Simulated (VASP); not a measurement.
# LiZnF3 (Pm-3m) in VASP: single point with PBEsol

Aim: the single point of LiZnF3 with PBEsol.

Program: VASP 6.6.1. These are calculated values, not measurements. Logs are shortened: lines on timing, memory, paths and dates and some standing lists are left out, and cuts for length are marked.

## (1) The crystal as given

The structure is cubic, space group Pm-3m (No. 221). The conventional cell has a = 3.966 Å, b = 3.966 Å, c = 3.966 Å, α = 90.00°, β = 90.00°, γ = 90.00°. Around Li (site symmetry m-3m) lie 12 F at 2.80 Å. Around Zn (site symmetry m-3m) lie 6 F at 1.98 Å. Around F (site symmetry 4/mmm) lie 2 Zn at 1.98 Å.

The cell was built by a generator and needn't be a form met in nature.

## (2) Single point, PBEsol

File INCAR:

```
  PREC = Accurate
  ENCUT = 520
  EDIFF = 1E-6
  ISMEAR = 0
  SIGMA = 0.01
  LREAL = False
  LASPH = True
  NELM = 80
  ALGO = Normal
  ISIF = 2
  LWAVE = False
  LCHARG = False
  GGA = PS
  NBANDS = 26
```

File KPOINTS:

```
regular mesh
0
Gamma
  10 10 10
```

File POSCAR:

```
LiZnF3
1.0
    5.6089280080      0.0000000000      0.0000000000
    2.8044640040      4.8574741430      0.0000000000
    2.8044640040      1.6191580480      2.2898352710
Li Zn F
1 1 3
Direct
    0.5000000000      0.5000000000      0.5000000000
    0.0000000000      0.0000000000      0.0000000000
    0.5000000000      0.0000000000      0.5000000000
    0.0000000000      0.5000000000      0.5000000000
    0.0000000000      0.0000000000      0.5000000000
```

Potentials or basis: VASP PAW PBE potentials, release 64 (Li_sv, Zn, F).

Started as:

```console
$ cat potpaw_PBE.64/Li_sv/POTCAR potpaw_PBE.64/Zn/POTCAR potpaw_PBE.64/F/POTCAR > POTCAR
$ mpirun -np 1 vasp_std > vasp.out
```

OUTCAR:

```text
PREC = Accurate
   ENCUT = 520
   EDIFF = 1E-6
   ISMEAR = 0
   LREAL = False
   LASPH = True
   NELM = 80
   ISIF = 2
   GGA = PS

 ion  position               nearest neighbor table
   1  0.500  0.500  0.500-
   2  0.000  0.000  0.000-   4 1.98   4 1.98   5 1.98   5 1.98   3 1.98   3 1.98
   3  0.500  0.000  0.500-   2 1.98   2 1.98
   4  0.000  0.500  0.500-   2 1.98   2 1.98
   5  0.000  0.000  0.500-   2 1.98   2 1.98

  LATTYP: Found a simple cubic cell.
 ALAT       =     3.9661110296

  Lattice vectors:

 A1 = (   0.0000000000,  -3.2383160950,   2.2898352710)
 A2 = (   2.8044640040,  -1.6191580480,  -2.2898352710)
 A3 = (   2.8044640040,   1.6191580480,   2.2898352710)

Analysis of symmetry for initial positions (statically):
=====================================================================
 Subroutine PRICEL returns:
 Original cell was already a primitive cell.

 Routine SETGRP: Setting up the symmetry group for a
 simple cubic supercell.

 Subroutine GETGRP returns: Found 48 space group operations
 (whereof 48 operations were pure point group operations)
 out of a pool of 48 trial point group operations.

The static configuration has the point symmetry O_h .

Analysis of symmetry for dynamics (positions and initial velocities):
=====================================================================
 Subroutine PRICEL returns:
 Original cell was already a primitive cell.

 Routine SETGRP: Setting up the symmetry group for a
 simple cubic supercell.

 Subroutine GETGRP returns: Found 48 space group operations
 (whereof 48 operations were pure point group operations)
 out of a pool of 48 trial point group operations.

The dynamic configuration has the point symmetry O_h .

 Subroutine INISYM returns: Found 48 space group operations
 (whereof 48 operations are pure point group operations),
 and found     1 'primitive' translations

----------------------------------------------------------------------------------------

                                     Primitive cell

  volume of cell :      62.3871

  direct lattice vectors                    reciprocal lattice vectors
     5.608928008  0.000000000  0.000000000     0.178287188 -0.102934156 -0.145570879
     2.804464004  4.857474143  0.000000000     0.000000000  0.205868312 -0.145570879
     2.804464004  1.619158048  2.289835271     0.000000000  0.000000000  0.436712637

  length of vectors
     5.608928008  5.608928008  3.966111030     0.252136159  0.252136159  0.436712637

  position of ions in fractional coordinates (direct lattice)
     0.500000000  0.500000000  0.500000000
     0.000000000  0.000000000  0.000000000
     0.500000000  0.000000000  0.500000000
     1.000000000  0.500000000  0.500000000
     0.000000000  0.000000000  0.500000000

  ion indices of the primitive-cell ions
   primitive index   ion index
                 1           1
                 2           2
                 3           3
                 4           4
                 5           5

----------------------------------------------------------------------------------------

 KPOINTS: regular mesh

Automatic generation of k-mesh.
 Grid dimensions read from file:
 generate k-points for:   10   10   10

 Generating k-lattice:

  Cartesian coordinates                     Fractional coordinates (reciprocal lattice)
     0.017828719 -0.010293416 -0.014557088     0.100000000  0.000000000  0.000000000
     0.000000000  0.020586831 -0.014557088     0.000000000  0.100000000  0.000000000
     0.000000000  0.000000000  0.043671264     0.000000000  0.000000000  0.100000000

  Length of vectors
     0.025213616  0.025213616  0.043671264

  Shift w.r.t. Gamma in fractional coordinates (k-lattice)
     0.000000000  0.000000000  0.000000000

 Subroutine IBZKPT returns following result:
 ===========================================

 Found     56 irreducible k-points:

 Following reciprocal coordinates:
            Coordinates               Weight
  0.000000  0.000000  0.000000      1.000000
  0.100000 -0.000000  0.000000      6.000000
  0.200000 -0.000000  0.000000      6.000000
  0.300000 -0.000000  0.000000      6.000000
  0.400000 -0.000000  0.000000      6.000000
  0.500000  0.000000  0.000000      3.000000
[... 16 lines left out ...]
  0.300000 -0.000000  0.100000     24.000000
  0.400000 -0.000000  0.100000     24.000000
 [... further k-points ...]
   k-points           NKPTS =     56   k-points in BZ     NKDIM =     56   number of bands    NBANDS=     26
   number of dos      NEDOS =    301   number of ions     NIONS =      5
   total plane-waves  NPLWV =  52920
   dimension x,y,z NGX =    42 NGY =   42 NGZ =   30
   dimension x,y,z NGXF=    84 NGYF=   84 NGZF=   60
   ions per type =               1   1   3
   NGX,Y,Z   is equivalent  to a cutoff of  12.45, 12.45, 12.57 a.u.
   NGXF,Y,Z  is equivalent  to a cutoff of  24.90, 24.90, 25.15 a.u.
 SYSTEM =  unknown system
   PREC   = accura    normal or accurate (medium, high low for compatibility)
   ISTART =      0    job   : 0-new  1-cont  2-samecut
   ICHARG =      2    charge: 1-file 2-atom 10-const
   ISPIN  =      1    spin polarized calculation?
   LNONCOLLINEAR =      F non collinear calculations
   LSORBIT =      F    spin-orbit coupling
   LASPH  =      T    aspherical Exc in radial PAW
   ENCUT  =  520.0 eV  38.22 Ry    6.18 a.u.  10.43 10.43  7.37*2*pi/ulx,y,z
   NELM   =     80;   NELMIN=  2; NELMDL= -5     # of ELM steps
   EDIFF  = 0.1E-05   stopping-criterion for ELM
   LREAL  =      F    real-space projection
   EDIFFG = 0.1E-04   stopping-criterion for IOM
   NSW    =      0    number of steps for IOM
   IBRION =     -1    ionic relax: 0-MD 1-quasi-New 2-CG
   NFREE  =      0    steps in history (QN), initial steepest desc. (CG)
   ISIF   =      2    stress and relaxation
   ISYM   =      2    0-nonsym 1-usesym 2-fastsym
   POTIM  = 0.5000    time-step for ionic-motion
   TEBEG  =    0.0;   TEEND  =   0.0 temperature during run
   PSTRESS=    0.0 pullay stress
   NELECT =      36.0000    total number of electrons
   NUPDOWN=      -1.0000    fix difference up-down
   EMIN   =  10.00;   EMAX   =-10.00  energy-range for DOS
   EFERMI =   0.00;   METHOD = LEGACY
   ISMEAR =     0;   SIGMA  =   0.01  broadening in eV -4-tet -1-fermi 0-gaus
   EFERMI_NEDOS =   21; number of points for ismear=-14 and -15
   IALGO  =     38    algorithm
   IMIX   =      4    mixing-type and parameters
     AMIX     =   0.40;   BMIX     =  1.00
     AMIX_MAG =   1.60;   BMIX_MAG =  1.00
  volume/ion in A,a.u.               =      12.48        84.20
  Fermi-wavevector in a.u.,A,eV,Ry     =   1.362942  2.575587 25.274341  1.857612
  Thomas-Fermi vector in A             =   2.489388
   LORBIT       =      0    0 simple, 1 ext, 2 COOP (PROOUT), +10 PAW based schemes
   GGA     = PS    functional components
   LHFCALC =     F    Hartree Fock is set to
   AEXX    =    0.0000 exact exchange contribution
   IVDW    =     0    specifies the selected vdW correction
   LEPSILON=     F    determine dielectric tensor
   LRPA    =     F    only Hartree local field effects (RPA)
 non-spin polarized calculation
 Gauss-broadening in eV      SIGMA  =   0.01
  energy-cutoff  :      520.00
  volume of cell :       62.39
 maximum number of plane-waves:      1743
 NGX is ok and might be reduce to    42
   NGX = 21   NGY = 21   NGZ = 15

 number of electron      36.0000013 magnetization

 Free energy of the ion-electron system (eV)
  ---------------------------------------------------
  ext. energy  EPLUGINS =         0.00000000
  ---------------------------------------------------
  free energy    TOTEN  =       -20.98754425 eV

  energy without entropy =      -20.98754425  energy(sigma->0) =      -20.98754425

 E-fermi :  -0.4612     XC(G=0):  -9.2534

 val. band max:       -0.5517167125   @ k =   0.0000   0.0000   0.5000
 cond. band min:       2.4640945482   @ k =   0.0000   0.0000   0.0000
 fundamental gap:      3.0158112607
 Fermi energy:        -0.4612383741

 k-point     1 :       0.0000    0.0000    0.0000
  band No.  band energies     occupation
      1     -45.6316      2.00000
      2     -22.7060      2.00000
      3     -21.9147      2.00000
      4     -21.9147      2.00000
      5      -5.4653      2.00000
      6      -5.4653      2.00000
[... 18 lines left out ...]
     25      11.5204      0.00000
     26      15.4714      0.00000

 k-point     2 :       0.1000   -0.0000    0.0000
  band No.  band energies     occupation
      1     -45.6315      2.00000
      2     -22.6870      2.00000
      3     -21.9260      2.00000
      4     -21.9134      2.00000
      5      -5.6147      2.00000
      6      -5.4460      2.00000
[... 18 lines left out ...]
     25      12.3054      0.00000
     26      14.8803      0.00000

 k-point     3 :       0.2000   -0.0000    0.0000
  band No.  band energies     occupation
      1     -45.6314      2.00000
      2     -22.6343      2.00000
      3     -21.9613      2.00000
      4     -21.9110      2.00000
      5      -5.9529      2.00000
      6      -5.3894      2.00000
[... 18 lines left out ...]
     25      13.6358      0.00000
     26      14.1882      0.00000

 k-point     4 :       0.3000   -0.0000    0.0000
  band No.  band energies     occupation
      1     -45.6314      2.00000
      2     -22.5590      2.00000
      3     -22.0152      2.00000
      4     -21.9088      2.00000
      5      -6.3041      2.00000
      6      -5.3008      2.00000
[... 18 lines left out ...]
     25      13.6832      0.00000
     26      13.6832      0.00000

 k-point     5 :       0.4000   -0.0000    0.0000
  band No.  band energies     occupation
      1     -45.6313      2.00000
      2     -22.4833      2.00000
      3     -22.0734      2.00000
      4     -21.9069      2.00000
      5      -6.5536      2.00000
      6      -5.1962      2.00000
[... 18 lines left out ...]
     25      13.3840      0.00000
     26      13.3840      0.00000

 k-point     6 :       0.5000    0.0000    0.0000
  band No.  band energies     occupation
      1     -45.6313      2.00000
      2     -22.4480      2.00000
      3     -22.1024      2.00000
      4     -21.9057      2.00000
      5      -6.6427      2.00000
      6      -5.1352      2.00000
[... 427 lines left out ...]
 k-point    21 :       0.5000    0.5000    0.0000
  band No.  band energies     occupation
      1     -45.6310      2.00000
      2     -22.1750      2.00000
      3     -22.0906      2.00000
      4     -22.0906      2.00000
      5      -7.0460      2.00000
      6      -6.3143      2.00000
[... 18 lines left out ...]
     25      13.1186      0.00000
     26      13.1186      0.00000

 k-point    22 :       0.0000    0.0000    0.1000
  band No.  band energies     occupation
      1     -45.6314      2.00000
      2     -22.6501      2.00000
      3     -21.9303      2.00000
      4     -21.9303      2.00000
      5      -5.6422      2.00000
      6      -5.5555      2.00000
[... 18 lines left out ...]
     25      12.6876      0.00000
     26      14.2747      0.00000

 k-point    23 :       0.3000   -0.0000    0.1000
  band No.  band energies     occupation
      1     -45.6314      2.00000
      2     -22.5985      2.00000
      3     -21.9637      2.00000
      4     -21.9282      2.00000
      5      -5.9534      2.00000
      6      -5.5540      2.00000
[... 18 lines left out ...]
     25      13.8057      0.00000
     26      13.9729      0.00000

 k-point    24 :       0.4000   -0.0000    0.1000
  band No.  band energies     occupation
      1     -45.6313      2.00000
      2     -22.5244      2.00000
      3     -22.0151      2.00000
      4     -21.9258      2.00000
      5      -6.3165      2.00000
      6      -5.4887      2.00000
[... 18 lines left out ...]
     25      13.4130      0.00000
     26      13.6089      0.00000

 [... further k-points ...]
[... 5 lines left out ...]
  --------------------------------------------------------------------------------------
  -------------------------------------------------------------------------------------
  Total        0.1531011      0.1531011      0.1531011      0.0000000      0.0000000     -0.0000000
  in kB        3.9318257      3.9318257      3.9318257      0.0000000      0.0000000     -0.0000000
  external PRESSURE =       3.9318257 kB  Pullay stress =       0.0000000 kB

 VOLUME and BASIS-vectors are now :
 -----------------------------------------------------------------------------
  energy-cutoff  :      520.00
  volume of cell :       62.39
      direct lattice vectors                 reciprocal lattice vectors
     5.608928008  0.000000000  0.000000000     0.178287188 -0.102934156 -0.145570879
     2.804464004  4.857474143  0.000000000     0.000000000  0.205868312 -0.145570879
     2.804464004  1.619158048  2.289835271     0.000000000  0.000000000  0.436712637

 POSITION                                       TOTAL-FORCE (eV/Angst)
 -----------------------------------------------------------------------------------
      5.60893      3.23832      1.14492         0.000000     -0.000000      0.000000
      0.00000      0.00000      0.00000         0.000000     -0.000000      0.000000
      4.20670      0.80958      1.14492        -0.000000     -0.000000      0.000000
      2.80446      3.23832      1.14492        -0.000000      0.000000      0.000000
      1.40223      0.80958      1.14492         0.000000      0.000000      0.000000
 -----------------------------------------------------------------------------------
    total drift:                               -0.000000     -0.000000     -0.000000

  FREE ENERGIE OF THE ION-ELECTRON SYSTEM (eV)
  ---------------------------------------------------
  free  energy   TOTEN  =       -20.9875442535 eV

  energy  without entropy=      -20.9875442535  energy(sigma->0) =      -20.98754425
```

Run time: 2 min. Hardware: 1 thread of Intel Xeon 6975P-C (Granite Rapids), shared host; peak memory 0.26 GiB.

Results:

| Item | Value |
| --- | --- |
| Free energy | -20.9875 eV |
| Band gap on the k mesh | 3.02 eV, indirect (least direct gap 5.43 eV) |

Caveat: the cutoff is under 1.25 times the usual one of these potentials, so pressure, stress and relaxed cells hold a basis-set (Pulay) error; the PAW data sets were made with another functional, which shifts forces and pressure a little. A k mesh can miss the band edges.
